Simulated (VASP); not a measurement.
A convergence study with VASP on TlCl (CsCl type): a few settings are varied, all else stays as given below, so the limit is that of these other settings. The cell's lengths are 1 % over those of the tabulated start and one atom is moved, so it is off equilibrium.

```xyz
2
Lattice="3.8784 0.0000 0.0000 0.0000 3.8784 0.0000 0.0000 0.0000 3.8784" Properties=species:S:1:pos:R:3 pbc="T T T"
Tl     0.0000     0.0000     0.0000
Cl     1.9998     1.9392     1.9392
```

These are PBE GGA, VASP's PBE PAW potentials (set 64) (plane waves; VASP 6.6.1) values and carry that method's errors. The last row used: LREAL = Auto, 600 eV cut-off, 6×6×6 Γ-centred mesh, Gaussian smearing of 0.050 eV, potentials Tl_d Cl.

Unless said otherwise, spin-orbit coupling is left out, though it shifts the bands of the heavy elements here. Gaps are read on the run's mesh, which can miss a band edge.

| setting | E (eV/atom) | pressure (GPa) | gap on the mesh (eV) | plane waves |
|---|---|---|---|---|
| ENCUT = 300, LREAL = .FALSE., PREC = Normal | -3.0092 | 0.00 | 2.165 | 739 |
| ENCUT = 400, LREAL = .FALSE., PREC = Normal | -3.0071 | 0.31 | 2.165 | 1080 |
| ENCUT = 500, LREAL = .FALSE., PREC = Normal | -3.0070 | 0.33 | 2.166 | 1503 |
| ENCUT = 600, LREAL = .FALSE., PREC = Normal | -3.0072 | 0.39 | 2.167 | 1980 |
| ENCUT = 500, LREAL = .FALSE., PREC = Accurate | -3.0070 | 0.33 | 2.166 | 1503 |
| ENCUT = 600, LREAL = .FALSE., PREC = Accurate | -3.0072 | 0.39 | 2.167 | 1980 |
| ENCUT = 300, LREAL = Auto, PREC = Normal | ___ | ___ | 2.165 | 739 |
| ENCUT = 400, LREAL = Auto, PREC = Normal | -3.0062 | 0.65 | 2.166 | 1080 |
| ENCUT = 500, LREAL = Auto, PREC = Normal | ___ | ___ | 2.166 | 1503 |
| ENCUT = 600, LREAL = Auto, PREC = Normal | -3.0084 | 0.42 | 2.167 | 1980 |
| ENCUT = 300, LREAL = Auto, PREC = Accurate | -3.0087 | -0.07 | 2.165 | 739 |
| ENCUT = 400, LREAL = Auto, PREC = Accurate | -3.0077 | 0.31 | 2.165 | 1080 |
| ENCUT = 500, LREAL = Auto, PREC = Accurate | -3.0075 | 0.33 | 2.166 | 1503 |
| ENCUT = 600, LREAL = Auto, PREC = Accurate | -3.0078 | 0.42 | 2.167 | 1980 |

Task: Some entries are withheld; supply them.

Result: 
- ENCUT = 500, LREAL = Auto, PREC = Normal, E (eV/atom): -3.0080
- ENCUT = 500, LREAL = Auto, PREC = Normal, pressure (GPa): 0.45
- ENCUT = 300, LREAL = Auto, PREC = Normal, E (eV/atom): -3.0096
- ENCUT = 300, LREAL = Auto, PREC = Normal, pressure (GPa): -0.12

Left out are rungs that failed or repeat a setting and relaxations that didn't move; long series are thinned to 24 rows.

The compound is TlCl in the CsCl type structure. The cell was not relaxed at this level, it is distorted from the ideal structure.
